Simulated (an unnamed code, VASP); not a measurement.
# SnGe in two plane-wave programs, part 2 of 2

Aim: how closely do two programs agree when they are given the same cell, functional and k mesh? The cell is generated by rule, not measured, and may not be a known phase. The cell is taken from a series of runs on this material, whose earlier steps may have relaxed or scaled it; both programs get it as it stands.

VASP 6.6.1 and the unnamed code.

So far: Starting point; VASP: zone-centre phonons, PBEsol.

**2. VASP: zone-centre phonons, PBEsol (continued)**

Level of this step: PBEsol; plane waves and PAW (Ge_d, Sn_d); invented cell (VASP).

Numbers of over 12 decimals in the logs are rounded to 6 here.

OUTCAR, selected parts (step 2):

```text
ion  position               nearest neighbor table
   1  0.387  0.613  0.250-   4 2.83   4 2.83   4 2.86   3 3.02   3 3.02   4 3.23
   2  0.613  0.387  0.750-   3 2.83   3 2.83   3 2.86   4 3.02   4 3.02   3 3.23
   3  0.143  0.857  0.750-   2 2.83   2 2.83   2 2.86   1 3.02   1 3.02   4 3.15   4 3.15   2 3.23

  LATTYP: Found a base centered orthorhombic cell.
 ALAT       =     5.6480883054
 B/A-ratio  =     1.0781986515
 C/A-ratio  =     0.9300749613

 Subroutine GETGRP returns: Found  8 space group operations
 (whereof  4 operations were pure point group operations)

The static configuration has the point symmetry C_2h.
 The point group associated with its full space group is D_2h.

 Found    155 irreducible k-points:

   k-points           NKPTS =    155   k-points in BZ     NKDIM =    155   number of bands    NBANDS=     34

   dimension x,y,z NGX =    30 NGY =   30 NGZ =   40
   dimension x,y,z NGXF=    60 NGYF=   60 NGZF=   80

   ENCUT  =  500.0 eV  36.75 Ry    6.06 a.u.   7.57  7.57  9.58*2*pi/ulx,y,z

   NELECT =      56.0000    total number of electrons

 k-points in reciprocal lattice and weights: Automatic mesh
   0.00000000  0.00000000  0.00000000       0.001
   0.10000000  0.00000000  0.00000000       0.005
   0.20000000  0.00000000  0.00000000       0.005
   0.30000000 -0.00000000  0.00000000       0.005
   0.40000000 -0.00000000  0.00000000       0.005
   0.50000000  0.00000000  0.00000000       0.003
   0.10000000  0.10000000  0.00000000       0.003
   0.20000000  0.10000000  0.00000000       0.005
   0.30000000  0.10000000  0.00000000       0.005
[...]
-0.40000000  0.40000000  0.50000000       0.003
   0.50000000  0.50000000  0.50000000       0.001

 average (electrostatic) potential at core
       1 -71.4382       2 -71.4382       3 -99.2656       4 -99.2656

  Total       -0.0326608     -0.0226924     -0.0239678      0.0000000     -0.0000000      0.0000000
  in kB       -0.5792244     -0.4024380     -0.4250579      0.0000000     -0.0000000      0.0000000
  external PRESSURE =      -0.4689068 kB  Pullay stress =       0.0000000 kB

  energy-cutoff  :      500.00
  volume of cell :       90.34
      direct lattice vectors                 reciprocal lattice vectors
     2.824044153 -3.044880597  0.000000000     0.177051056 -0.164210052  0.000000000
     2.824044153  3.044880597  0.000000000     0.177051056  0.164210052  0.000000000
     0.000000000  0.000000000  5.253145512     0.000000000  0.000000000  0.190362136

 POSITION                                       TOTAL-FORCE (eV/Angst)
 -----------------------------------------------------------------------------------
      2.82404      0.69000      1.31329         0.000000      0.001182      0.000000
      2.82404     -0.69000      3.93986         0.000000     -0.001182     -0.000000
      2.82404      2.17278      3.93986         0.000000      0.001749     -0.000000
      2.82404     -2.17278      1.31329         0.000000     -0.001749     -0.000000
 -----------------------------------------------------------------------------------
    total drift:                               -0.000000      0.000000      0.000000

 Eigenvectors and eigenvalues of the dynamical matrix
 ----------------------------------------------------

   1 f  =    5.043541 THz    31.689505 2PiTHz  168.234431 cm-1    20.858402 meV
             X         Y         Z           dx          dy          dz
      2.824044  0.690002  1.313286     0.578876    0.000000   -0.000000
      2.824044 -0.690002  3.939859    -0.578876   -0.000000   -0.000000
      2.824044  2.172781  3.939859     0.406081    0.000000   -0.000000
      2.824044 -2.172781  1.313286    -0.406081   -0.000000   -0.000000

   2 f  =    4.861059 THz    30.542936 2PiTHz  162.147483 cm-1    20.103717 meV
             X         Y         Z           dx          dy          dz
      2.824044  0.690002  1.313286     0.556230   -0.000000   -0.000000
      2.824044 -0.690002  3.939859     0.556230    0.000000    0.000000
      2.824044  2.172781  3.939859    -0.436587   -0.000000   -0.000000
      2.824044 -2.172781  1.313286    -0.436587    0.000000   -0.000000

   3 f  =    3.819833 THz    24.000717 2PiTHz  127.415903 cm-1    15.797551 meV
             X         Y         Z           dx          dy          dz
      2.824044  0.690002  1.313286     0.000000    0.000000    0.481131
      2.824044 -0.690002  3.939859     0.000000   -0.000000   -0.481131
      2.824044  2.172781  3.939859    -0.000000    0.000000   -0.518183
      2.824044 -2.172781  1.313286     0.000000   -0.000000    0.518183

   4 f  =    3.508013 THz    22.041493 2PiTHz  117.014706 cm-1    14.507968 meV
             X         Y         Z           dx          dy          dz
      2.824044  0.690002  1.313286    -0.000000   -0.504347    0.000000
      2.824044 -0.690002  3.939859     0.000000    0.504347    0.000000
      2.824044  2.172781  3.939859     0.000000   -0.495615   -0.000000
      2.824044 -2.172781  1.313286     0.000000    0.495615    0.000000

   5 f  =    3.395563 THz    21.334954 2PiTHz  113.263805 cm-1    14.042916 meV
             X         Y         Z           dx          dy          dz
      2.824044  0.690002  1.313286    -0.000000   -0.557880    0.000000
      2.824044 -0.690002  3.939859    -0.000000   -0.557880    0.000000
      2.824044  2.172781  3.939859    -0.000000    0.434476   -0.000000
      2.824044 -2.172781  1.313286    -0.000000    0.434476    0.000000

   6 f  =    2.837424 THz    17.828059 2PiTHz   94.646270 cm-1    11.734637 meV
             X         Y         Z           dx          dy          dz
      2.824044  0.690002  1.313286     0.000000    0.000000    0.556718
      2.824044 -0.690002  3.939859    -0.000000    0.000000    0.556718
      2.824044  2.172781  3.939859    -0.000000    0.000000   -0.435964
      2.824044 -2.172781  1.313286     0.000000   -0.000000   -0.435964

   7 f  =    2.381319 THz    14.962271 2PiTHz   79.432266 cm-1     9.848341 meV
             X         Y         Z           dx          dy          dz
      2.824044  0.690002  1.313286    -0.000000    0.000000   -0.518183
      2.824044 -0.690002  3.939859     0.000000    0.000000    0.518183
      2.824044  2.172781  3.939859     0.000000    0.000000   -0.481131
      2.824044 -2.172781  1.313286    -0.000000    0.000000    0.481131

   8 f  =    1.281737 THz     8.053392 2PiTHz   42.754147 cm-1     5.300836 meV
             X         Y         Z           dx          dy          dz
      2.824044  0.690002  1.313286     0.406081    0.000000    0.000000
      2.824044 -0.690002  3.939859    -0.406081   -0.000000    0.000000
      2.824044  2.172781  3.939859    -0.578876   -0.000000    0.000000
      2.824044 -2.172781  1.313286     0.578876    0.000000    0.000000

   9 f  =    1.055068 THz     6.629185 2PiTHz   35.193264 cm-1     4.363407 meV
             X         Y         Z           dx          dy          dz
      2.824044  0.690002  1.313286     0.000000   -0.495615    0.000000
      2.824044 -0.690002  3.939859    -0.000000    0.495615    0.000000
      2.824044  2.172781  3.939859    -0.000000    0.504347    0.000000
      2.824044 -2.172781  1.313286     0.000000   -0.504347    0.000000

  10 f/i=    0.001777 THz     0.011165 2PiTHz    0.059275 cm-1     0.007349 meV
             X         Y         Z           dx          dy          dz
      2.824044  0.690002  1.313286     0.000000   -0.000000    0.435964
      2.824044 -0.690002  3.939859     0.000000   -0.000000    0.435964
      2.824044  2.172781  3.939859     0.000000   -0.000000    0.556718
      2.824044 -2.172781  1.313286     0.000000   -0.000000    0.556718

  11 f/i=    0.006939 THz     0.043599 2PiTHz    0.231459 cm-1     0.028697 meV
             X         Y         Z           dx          dy          dz
      2.824044  0.690002  1.313286    -0.000000    0.434476    0.000000
      2.824044 -0.690002  3.939859    -0.000000    0.434476    0.000000
      2.824044  2.172781  3.939859    -0.000000    0.557880    0.000000
      2.824044 -2.172781  1.313286    -0.000000    0.557880    0.000000

  12 f/i=    0.008490 THz     0.053343 2PiTHz    0.283189 cm-1     0.035111 meV
             X         Y         Z           dx          dy          dz
      2.824044  0.690002  1.313286     0.436587    0.000000   -0.000000
      2.824044 -0.690002  3.939859     0.436587    0.000000   -0.000000
      2.824044  2.172781  3.939859     0.556230    0.000000   -0.000000
      2.824044 -2.172781  1.313286     0.556230    0.000000   -0.000000

 ELASTIC MODULI CONTR FROM IONIC RELAXATION (kBar)
 Direction    XX          YY          ZZ          XY          YZ          ZX
 --------------------------------------------------------------------------------
 XX         -35.9878    107.9393    -10.5496      0.0000      0.0000      0.0000
 YY         107.9393   -392.7525     65.1666      0.0000     -0.0000      0.0000
 ZZ         -10.5496     65.1666    -19.3795     -0.0000     -0.0000      0.0000
 XY           0.0000      0.0000     -0.0000     -1.5343      0.0000      0.0000
 YZ           0.0000     -0.0000     -0.0000      0.0000    -56.0661      0.0000
 ZX           0.0000      0.0000      0.0000      0.0000      0.0000      0.0000
 --------------------------------------------------------------------------------
```

Energies printed during the response cycles are not total energies of the cell. The PAW data sets were made with PBE, which is usual practice but a small mismatch for other functionals.

**3. The unnamed code: zone-centre phonons, PBEsol**

The unnamed code runs on its PAW soft_1 files.

The same cell, functional, mesh and smearing now go to the unnamed code, which takes its cutoff from its data sets.

The input, input.yaml:

```yaml
crystal:
  lattice:
    - [2.8240441527, -3.0448805973, 0.0]
    - [2.8240441527, 3.0448805973, 0.0]
    - [0.0, 0.0, 5.253145512]
  atoms:
    - { symbol: Ge, position: [0.3866947532, 0.6133052468, 0.25] }
    - { symbol: Ge, position: [0.6133052468, 0.3866947532, 0.75] }
    - { symbol: Sn, position: [0.1432074534, 0.8567925466, 0.75] }
    - { symbol: Sn, position: [0.8567925466, 0.1432074534, 0.25] }
kpoints:
  mp_grid: { grid: [10, 10, 8] }
hamiltonian:
  xc: pbesol
  pseudopotentials: { kind: paw, paw: { folder: soft_1 }, xc_functional: pbe }
scf:
  occupations: { method: methfessel_paxton, width: 0.2 }
output:
  eigenvalues: true
phonons:
  method: dfpt
```

Run with:

```
> dft run input.yaml --threads 4 --pin off --max-ram 10240MiB --backend cpu --events-out ev --progress --plain --runs-dir out
```

Output:

```text
zone centre: on kpoints.mp_grid the ground state, and the responses unless they are solved on pairs of k-points, stand on 155 of the mesh's 800 k-points, reduced under 4 symmetry operations, with k and −k counted as one. Each operation leaves every solved displacement unchanged or reverses it
Engine: dft, aarch64-unknown-linux-gnu
Pseudopotentials: kind: paw
Pseudopotential: Ge, paw, valence charge 14, recommended cutoff 420 eV (normal), soft_1/Ge.paw
Pseudopotential: Sn, paw, valence charge 14, recommended cutoff 420 eV (normal), soft_1/Sn.paw
Functional definition: PBEsol
  exchange = pbesol_x
  correlation = pbesol_c
Crystal: 4 atoms, lattice volume = 90.342 Å³
Basis set: ecut = 420 eV, 1747 PW (Γ), exchange–correlation on 60×60×72 points (8 copies of the dense FFT grid, shifted against one another)
Bands: 34, of which v1, the nominal top of the filled ones, is band 28 counted from 1 (27 counted from 0)
Symmetry: 8 space group operations
k-points: 155 of 800 (irreducible under 4 space group operations, time reversal used)
Non-local potential: Ge, projectors of the file, l = 0: 2, l = 1: 2, l = 2: 3, l = 3: 1
Non-local potential: Sn, projectors of the file, l = 0: 2, l = 1: 2, l = 2: 2, l = 3: 1
PAW form: soft (Blöchl's): semilocal exchange-correlation on the pseudo side does not see the compensation charge
PAW frozen core: Ge, regenerated for the run's functional, and the local potential with it (the file was generated under x = pbe(κ = 0.804, μ = 0.219515), c = pbe(β = 0.066725))
PAW frozen core: Sn, regenerated for the run's functional, and the local potential with it (the file was generated under x = pbe(κ = 0.804, μ = 0.219515), c = pbe(β = 0.066725))
PAW one-centre angular grid: Ge, 590 points (default); XC on 64 Gauss nodes
PAW one-centre angular grid: Sn, 590 points (default); XC on 64 Gauss nodes
Initial density: superposition of atomic densities (chi_scale 0.1, normalization cell, long waves kept (reshape's long-wave potential 0.00 eV rms))
Initial wavefunctions: pseudopotential atomic-orbital guess
Functional: x = pbesol(κ = 0.804, μ = 0.123457), c = pbesol(β = 0.046)
SCF iter   1: F=—  HF=-20406.334646 eV  |F-HF|=—  |Δ(HF+E_count)|=         —  Δρ=1.66e-2  dr2=2.44e-1  ethr=3.10e-3  ⟨swp⟩=6.0  Hψ=20920  notcnv=0
preconditioner: auto → Kerker (q_TF=auto, 2.519 Å⁻¹)  [metal: Δε(μ)=0.018 eV  Ē_g=20.588 eV  σ=0.200 eV  W_gap=0.07  n_scr=24 (ndim 8)  ℏωp=29.2 eV  f_vac=0.000  D(μ)=1.58/eV (n_scr^D=6)]
SCF iter   2: F=—  HF=-20406.295379 eV  |F-HF|=—  |Δ(HF+E_count)|=   3.93e-2  S|Δr|=    0.00e0  Δρ=1.07e-2  dr2=9.68e-2  ethr=4.35e-4  ⟨swp⟩=1.0  Hψ=6510  notcnv=0
SCF iter   3: F=—  HF=-20406.282823 eV  |F-HF|=—  |Δ(HF+E_count)|=   1.26e-2  S|Δr|=    0.00e0  Δρ=2.02e-3  dr2=3.31e-3  ethr=1.73e-4  ⟨swp⟩=3.0  Hψ=9649  notcnv=0
SCF iter   4: F=—  HF=-20406.280707 eV  |F-HF|=—  |Δ(HF+E_count)|=   2.12e-3  S|Δr|=    0.00e0  Δρ=6.06e-4  dr2=2.44e-4  ethr=5.92e-6  ⟨swp⟩=2.0  Hψ=9480  notcnv=0
SCF iter   5: F=—  HF=-20406.280633 eV  |F-HF|=—  |Δ(HF+E_count)|=   7.41e-5  S|Δr|=    0.00e0  Δρ=1.95e-4  dr2=2.40e-5  ethr=4.36e-7  ⟨swp⟩=2.0  Hψ=9484  notcnv=0
SCF iter   6: F=—  HF=-20406.280643 eV  |F-HF|=—  |Δ(HF+E_count)|=   1.04e-5  S|Δr|=    0.00e0  Δρ=2.88e-5  dr2=1.08e-6  ethr=4.28e-8  ⟨swp⟩=3.0  Hψ=9902  notcnv=0
SCF iter   7: F=—  HF=-20406.280640 eV  |F-HF|=—  |Δ(HF+E_count)|=   3.58e-6  S|Δr|=    0.00e0  Δρ=9.68e-6  dr2=8.52e-8  ethr=1.93e-9  ⟨swp⟩=2.0  Hψ=9497  notcnv=0  defer=25
SCF iter   8: F=—  HF=-20406.280640 eV  |F-HF|=—  |Δ(HF+E_count)|=   3.86e-8  S|Δr|=    0.00e0  Δρ=1.94e-6  dr2=4.29e-9  ethr=1.52e-10  ⟨swp⟩=2.0  Hψ=9483  notcnv=0  defer=25
SCF iter   9: F=—  HF=-20406.280640 eV  |F-HF|=—  |Δ(HF+E_count)|=   1.29e-9  S|Δr|=    0.00e0  Δρ=3.80e-7  dr2=1.78e-10  ethr=7.66e-12  ⟨swp⟩=2.0  Hψ=9469  notcnv=0  defer=25
SCF iter  10: F=—  HF=-20406.280640 eV  |F-HF|=—  |Δ(HF+E_count)|=  5.09e-11  S|Δr|=    0.00e0  Δρ=1.06e-7  dr2=1.29e-11  ethr=1.00e-12  ⟨swp⟩=2.0  Hψ=9431  notcnv=0  defer=25
SCF iter  11: F=-20406.280640 eV  HF=-20406.280640 eV  |F-HF|=0.00e0  |Δ(HF+E_count)|=    0.00e0  S|Δr|=    0.00e0  Δρ=2.60e-8  dr2=8.10e-13  ethr=1.00e-12  ⟨swp⟩=9.7  Hψ=24414  notcnv=0
SCF 1 converged in 11 iterations: F = -20406.280640 eV  dr2 = 8.10e-13
  greatest PAW one-centre occupation: 0.998 electrons in one spin orbital (limit 2), on the Ge atom at site 1 (counted from 0), in its partial waves of l = 2
DFPT response loops at Γ: preconditioner auto → Kerker (q_TF=auto, 2.519 Å⁻¹) (partly filled bands, converged f_vac=0.000); β = 1.00, the filter's whole step (`scf.mixing.beta` (0.50) is not read by the response loops under this deck's `scf.mixing.preconditioner`; to damp them name `kerker` or `kerker_dos`, under which they read `scf.mixing.beta`, and type it under 1.00, their step now; both keys bind the ground state too); Broyden in place of MSR1
SCF converged after 11 iterations
Stability not checked: this state was not tested for a lower state beside it, because cold or Methfessel-Paxton smearing, or corrected tetrahedra, fill the levels in a way that the test cannot read (fill_not_monotonic; see scf.lower_state_search)
Free energy (F): -20406.280640 eV
Harris-Foulkes:  -20406.280640 eV  (|F-HF|=0.00e0)
Internal energy: -20406.282099 eV  (E = F + TS)
E sigma→0 (E₀):  -20406.281005 eV
Entropy (-TS):   0.001459 eV (0.365 meV/atom)
Fermi energy:    10.936029 eV
--- Per-component energies (eV) ---
  E_band       = -384.275211
  E_kinetic    = 521.130892
  E_local      = -5940.885522  (includes V_loc(G=0)·N_el)
  E_nonlocal   = 726.676962
  E_hartree    = 2909.492700
  E_xc         = -393.287589
  E_vxc        = -293.010390  (∫ρ·V_xc dr)
  E_paw        = -12529.194990  (= ΣΔE_a)
  E_vpaw       = -1217.173135  (= ΣTr[D̂ρ^β])
  E_aug_tail   = 0.000616  (compensation charges beyond the density's cutoff)
  E_ewald      = -5702.620723
  E_core_change = 2.405555  (= ΣΔE_core)
  E_smearing   = 0.001459  (= −TS)
  E_closure    = 0.000000  (closes the sum)
  Σ components = -20406.280640   (vs F -20406.280640, Δ=0.00e0)
--- Band table (eV; the first three rows and the last of 155) ---
  k-point 0: bands = [... 24 lower, 6.5163, 8.9253, 9.0333, 11.6066, 11.7216, 13.0546, 13.3128, 14.7837, ... 2 higher]
  k-point 1: bands = [... 24 lower, 6.7027, 8.9533, 9.0541, 10.8848, 11.0164, 13.8473, 14.1514, 14.9439, ... 2 higher]
  k-point 2: bands = [... 24 lower, 8.0199, 9.0253, 9.1046, 9.8760, 10.0110, 14.7131, 14.7394, 14.7562, ... 2 higher]
  k-point 154: bands = [... 24 lower, 5.9361, 5.9361, 6.8440, 6.8440, 14.0650, 14.0650, 15.4612, 15.4612, ... 2 higher]
--- Phonons (Γ-DFPT): 6 representative perturbations + reference, on 155 of 800 k-points (Σ response iterations 18) ---
  k mesh reduced under 4 symmetry operations, with k and −k counted as one. Each operation leaves every solved displacement unchanged or reverses it
  ASR residual: 5.747e-5 → 0.000e0 eV/Å²; symmetrization residual: 1.264e-5 eV/Å²
  ASR residual per site (eV/Å²): 5.45e-5 5.45e-5 5.75e-5 5.75e-5
  Γ frequencies (cm⁻¹): 0.00 0.00 0.00 33.56 40.78 78.53 94.38 112.29 116.27 125.25 161.73 167.96
  non-analytic LO–TO correction: not included (Born effective charges unavailable; polar crystals: no LO–TO splitting at Γ)
```

The job ended after 71 s (4 threads of Arm Neoverse V2, shared host; peak memory 1.7 GiB).

**4. Side by side**

Known differences besides the PAW data sets themselves: the cutoff is 420 eV in the unnamed code and 500 eV in VASP; the unnamed code makes its cores anew for this functional, VASP keeps those of its PBE data sets. Total energies have different zeros and are not compared.

The two programs side by side:

```
      quantity  unnamed  VASP  difference
 mode 4 (cm⁻¹)    33.6   35.2        -1.6
 mode 5 (cm⁻¹)    40.8   42.8        -2.0
 mode 6 (cm⁻¹)    78.5   79.4     -1.14 %
 mode 7 (cm⁻¹)    94.4   94.6     -0.28 %
 mode 8 (cm⁻¹)   112.3  113.3     -0.86 %
 mode 9 (cm⁻¹)   116.3  117.0     -0.64 %
mode 10 (cm⁻¹)   125.2  127.4     -1.70 %
mode 11 (cm⁻¹)   161.7  162.1     -0.26 %
mode 12 (cm⁻¹)   168.0  168.2     -0.16 %
```

**5. Results**

```json
{
  "difference in mode 5 (zone-centre phonons, PBEsol)": "-2.0 cm⁻¹",
  "difference in mode 10 (zone-centre phonons, PBEsol)": "-1.7 %"
}
```

What this shows: The difference in mode 5 is -2.0 cm⁻¹ (zone-centre phonons, PBEsol). Among the rows given in per cent, the largest difference of the zone-centre phonons, PBEsol pair is in mode 10, -1.7 %. How closely two codes agree says nothing of how well the functional describes the real material.

[Lines on the potential files, build, host, timing and source positions are cut from VASP's logs without a mark.]

[Logs are printed without paths, hosts, clocks, repeated set-up lines and the standing remarks that a program may print on its own settings, such as how far it seeks lower states.]

[Hosts, paths, dates, database ids (printed as entryN), source tags and the programs' standing remarks are cut or masked in the printed files.]
